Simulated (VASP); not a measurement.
Level of theory: PBE0 hybrid, VASP's PBE PAW potentials (set 64) (plane waves; VASP).

VASP ran on this input.

INCAR:
```
! general
SYSTEM  =CdF2
PREC    =Accurate
ENCUT   =520   ! plane-wave cut-off (eV)
LREAL   =.FALSE.   ! projection in real space or not
LASPH   =.TRUE.
ISYM    =3

! electronic loop
EDIFF   =1E-6   ! SCF stop (eV)
NELM    =60
ALGO    =Normal   ! blocked Davidson
LMAXMIX =4   ! l cut-off of mixed one-centre charges

! smearing
ISMEAR  =0   ! Gaussian
SIGMA   =0.05   ! width (eV)

! functional
GGA     =PE
LHFCALC =.TRUE.
AEXX    =0.25
HFRCUT  =-1
PRECFOCK=Fast

! ions
ISIF    =2

! output
LWAVE   =.FALSE.
LCHARG  =.FALSE.
```

KPOINTS:
```
Automatic mesh
0
Gamma
6 6 6
0 0 0
```

### KPOINTS_OPT
```
named points and PBE's band edges
8
Reciprocal
  0.000000   0.000000   0.000000 1 ! GAMMA
  0.500000   0.000000   0.500000 1 ! X
  0.500000   0.500000   0.500000 1 ! L
  0.500000   0.250000   0.750000 1 ! W
  0.375000   0.375000   0.750000 1 ! K
  0.625000   0.250000   0.625000 1 ! U
  0.500000   0.267860   0.732140 1 ! near an edge
  0.035710   0.000000   0.035710 1 ! near an edge
```

File POSCAR:
```
CdF2
1
    0.0000000000     2.7463675880     2.7463675880
    2.7463675880     0.0000000000     2.7463675880
    2.7463675880     2.7463675880     0.0000000000
Cd F
1 2
Direct
  0.0000000000   0.0000000000   1.0000000000
  0.2500000000   0.2500000000   0.2500000000
  0.7500000000   0.7500000000   0.7500000000
```

POTCAR, in this order: Cd F (PBE.64 set). Program: vasp_std. Read from the step before: WAVECAR.

Output

File OUTCAR:
```
 ion  position               nearest neighbor table
   1  0.000  0.000  0.000-   3 2.38   3 2.38   3 2.38   2 2.38   3 2.38   2 2.38   2 2.38   2 2.38
  LATTYP: Found a face centered cubic cell.
 ALAT       =     5.4927351760
 Subroutine PRICEL returns:
 Original cell was already a primitive cell.
 Subroutine GETGRP returns: Found 48 space group operations
The static configuration has the point symmetry O_h .
The dynamic configuration has the point symmetry O_h .
 Subroutine INISYM returns: Found 48 space group operations
 Subroutine IBZKPT returns following result:
 Found     16 irreducible k-points:

 Following reciprocal coordinates:
            Coordinates               Weight
  0.000000  0.000000  0.000000      1.000000
  0.166667  0.000000  0.000000      8.000000
  0.333333  0.000000  0.000000      8.000000
  0.500000  0.000000  0.000000      4.000000
  0.166667  0.166667  0.000000      6.000000
  0.333333  0.166667  0.000000     24.000000
  0.500000  0.166667  0.000000     24.000000
 -0.333333  0.166667  0.000000     24.000000
 -0.166667  0.166667  0.000000     12.000000
  0.333333  0.333333  0.000000      6.000000
  0.500000  0.333333  0.000000     24.000000
 -0.333333  0.333333  0.000000     12.000000
  0.500000  0.500000  0.000000      3.000000
  0.500000  0.333333  0.166667     24.000000
 -0.333333  0.333333  0.166667     24.000000
 -0.333333  0.500000  0.166667     12.000000
 Subroutine IBZKPT_HF returns following result:
   k-points           NKPTS =     16   k-points in BZ     NKDIM =    216   number of bands    NBANDS=     17
   number of dos      NEDOS =    301   number of ions     NIONS =      3
   total plane-waves  NPLWV =  27000
   dimension x,y,z NGX =    30 NGY =   30 NGZ =   30
   dimension x,y,z NGXF=    60 NGYF=   60 NGZF=   60
   ions per type =               1   2
   PREC   = accura    normal or accurate (medium, high low for compatibility)
   ISTART =      1    job   : 0-new  1-cont  2-samecut
...
```

File OSZICAR:
```
       N       E                     dE             d eps       ncg     rms          rms(c)
DAV:   1    -0.150812775447E+02   -0.15081E+02   -0.63042E-01   553   0.689E+00    0.946E-01
DAV:   2    -0.150843230576E+02   -0.30455E-02   -0.38060E-02   585   0.185E+00    0.759E-01
DAV:   3    -0.150811426419E+02    0.31804E-02   -0.13934E-02   581   0.114E+00    0.466E-01
DAV:   4    -0.150809090352E+02    0.23361E-03   -0.92724E-04   557   0.376E-01    0.282E-01
DAV:   5    -0.150806942013E+02    0.21483E-03   -0.22400E-04   554   0.208E-01    0.166E-01
DAV:   6    -0.150806435311E+02    0.50670E-04   -0.56393E-05   580   0.880E-02    0.975E-02
DAV:   7    -0.150806267114E+02    0.16820E-04   -0.78920E-06   566   0.441E-02    0.590E-02
DAV:   8    -0.150806223759E+02    0.43355E-05   -0.52119E-06   564   0.292E-02    0.361E-02
DAV:   9    -0.150806216951E+02    0.68085E-06   -0.14643E-06   444   0.155E-02
   1 F= -.15080622E+02 E0= -.15080622E+02  d E =-.172261E-10
       N       E                     dE             ncg
```

File OUTCAR:
```
------------------------ aborting loop because EDIFF is reached ----------------------------------------
  FORCE on cell =-STRESS in cart. coord.  units (eV):
  Direction    XX          YY          ZZ          XY          YZ          ZX
  --------------------------------------------------------------------------------------
  Total       -0.9047877     -0.9047877     -0.9047877     -0.0000000      0.0000000      0.0000000
  in kB      -34.9905905    -34.9905905    -34.9905905     -0.0000000      0.0000000      0.0000000
  external PRESSURE =     -34.9905905 kB  Pullay stress =       0.0000000 kB
  volume of cell :       41.43
      direct lattice vectors                 reciprocal lattice vectors
     0.000000000  2.746367588  2.746367588    -0.182058659  0.182058659  0.182058659
     2.746367588  0.000000000  2.746367588     0.182058659 -0.182058659  0.182058659
     2.746367588  2.746367588  0.000000000     0.182058659  0.182058659 -0.182058659
 POSITION                                       TOTAL-FORCE (eV/Angst)
 -----------------------------------------------------------------------------------
      0.00000      0.00000      0.00000        -0.000000     -0.000000     -0.000000
      1.37318      1.37318      1.37318        -0.000000     -0.000000     -0.000000
      4.11955      4.11955      4.11955         0.000000      0.000000      0.000000
 -----------------------------------------------------------------------------------
    total drift:                                0.000000      0.000000     -0.000000
  FREE ENERGIE OF THE ION-ELECTRON SYSTEM (eV)
  ---------------------------------------------------
  free  energy   TOTEN  =       -15.0806216951 eV

  energy  without entropy=      -15.0806216950  energy(sigma->0) =      -15.08062170

  exchange ACFDT corr.  =         0.00000000  see jH, gK, PRB 81, 115126
```
(Selected blocks of OUTCAR.)

The compound is CdF2 in the fluorite structure. It was relaxed first with PBE, not PBE0, which changed the volume by +6 %; the pressure left here is PBE0's at PBE's volume.
